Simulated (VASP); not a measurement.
Output of a VASP run:

**OSZICAR**
```
       N       E                     dE             d eps       ncg     rms          rms(c)
DAV:   1     0.735438027710E+03    0.73544E+03   -0.44325E+04  4560   0.243E+03
DAV:   2    -0.403724997024E+02   -0.77581E+03   -0.74993E+03  5550   0.580E+02
DAV:   3    -0.988648281258E+02   -0.58492E+02   -0.58133E+02  5674   0.152E+02
DAV:   4    -0.103042462498E+03   -0.41776E+01   -0.41727E+01  8138   0.275E+01
DAV:   5    -0.103238539790E+03   -0.19608E+00   -0.19605E+00  5842   0.564E+00    0.520E+01
DAV:   6    -0.882060542942E+02    0.15032E+02   -0.75248E+01  5094   0.509E+01    0.205E+01
DAV:   7    -0.879308362329E+02    0.27522E+00   -0.41260E+00  5306   0.114E+01    0.121E+01
DAV:   8    -0.878247812855E+02    0.10605E+00   -0.61013E-01  5776   0.518E+00    0.114E+00
DAV:   9    -0.878187977766E+02    0.59835E-02   -0.51900E-02  6492   0.137E+00    0.319E-01
DAV:  10    -0.878181905287E+02    0.60725E-03   -0.99746E-03  5540   0.676E-01    0.120E-01
DAV:  11    -0.878183284328E+02   -0.13790E-03   -0.10990E-03  5576   0.216E-01    0.542E-02
DAV:  12    -0.878183566839E+02   -0.28251E-04   -0.14097E-04  5612   0.759E-02    0.144E-02
DAV:  13    -0.878183555099E+02    0.11740E-05   -0.16173E-05  6174   0.281E-02    0.394E-03
DAV:  14    -0.878183557833E+02   -0.27336E-06   -0.14913E-06  3064   0.810E-03
   1 F= -.87818356E+02 E0= -.87818356E+02  d E =-.489159-110
```

### OUTCAR
```
------------------------ aborting loop because EDIFF is reached ----------------------------------------
  FORCE on cell =-STRESS in cart. coord.  units (eV):
  Direction    XX          YY          ZZ          XY          YZ          ZX
  --------------------------------------------------------------------------------------
  Total       -0.1869424     -0.1869424     -0.4278293      0.0000000     -0.0000000      0.0000000
  in kB       -2.8491298     -2.8491301     -6.5204112      0.0000000     -0.0000005      0.0000000
  external PRESSURE =      -4.0728904 kB  Pullay stress =       0.0000000 kB
  volume of cell :      105.13
      direct lattice vectors                 reciprocal lattice vectors
     2.566980000  1.482047000  4.605433000     0.194781416  0.112457098  0.072378275
    -2.566980000  1.482047000  4.605433000    -0.194781416  0.112457098  0.072378275
     0.000000000 -2.964093000  4.605433000     0.000000000 -0.224914195  0.072378299
  FREE ENERGIE OF THE ION-ELECTRON SYSTEM (eV)
  ---------------------------------------------------
  free  energy   TOTEN  =       -87.8183557833 eV

  energy  without entropy=      -87.8183557833  energy(sigma->0) =      -87.81835578
```
(Selected blocks of OUTCAR.)

POSCAR:
```
LiTaO3
1
    2.5669800000     1.4820470000     4.6054330000
   -2.5669800000     1.4820470000     4.6054330000
    0.0000000000    -2.9640930000     4.6054330000
Li Ta O
2 2 6
Direct
  0.7167800000   0.7167800000   0.7167800000
  0.2167800000   0.2167800000   0.2167800000
  0.0005430000   0.0005430000   0.0005430000
  0.5005430000   0.5005430000   0.5005430000
  0.7755300000   0.3856900000   0.1332700000
  0.1332700000   0.7755300000   0.3856900000
  0.3856900000   0.1332700000   0.7755300000
  0.6332700000   0.8856900000   0.2755300000
  0.8856900000   0.2755300000   0.6332700000
  0.2755300000   0.6332700000   0.8856900000
```

Question: Write an INCAR and KPOINTS that could have produced this output.

Answer: Several could match; the one computed here: the input of the run itself, PBEsol GGA, plane waves, VASP's PBE PAW potentials (set 64).

### INCAR
```
# general
SYSTEM   =  LiTaO3
PREC     =  Accurate
ENCUT    =  800   # plane-wave cut-off (eV)
LREAL    =  F
LASPH    =  T   # aspherical one-centre terms

# electronic loop
EDIFF    =  1E-6   # SCF stop (eV)
NELM     =  100   # most electronic steps
ALGO     =  Normal   # blocked Davidson
LMAXMIX  =  6

# smearing
ISMEAR   =  0   # Gaussian
SIGMA    =  0.01

# functional
GGA      =  PS

# ions
ISIF     =  2   # forces and stress, cell fixed

# output
LWAVE    =  F
LCHARG   =  F
```

**KPOINTS**
```
Automatic mesh
0
Gamma
8 8 8
0.5 0.5 0.5
```

POTCAR, in this order: Li_sv Ta_pv O (PBE.64 set). Program: vasp_std.

The structure comes from a computed database's LiTaO3 entry; how it stands against other phases isn't given here. The cell was not relaxed at this level. The run is one of a series of settings (ENCUT = 800 against the base run), some of them coarse on purpose.
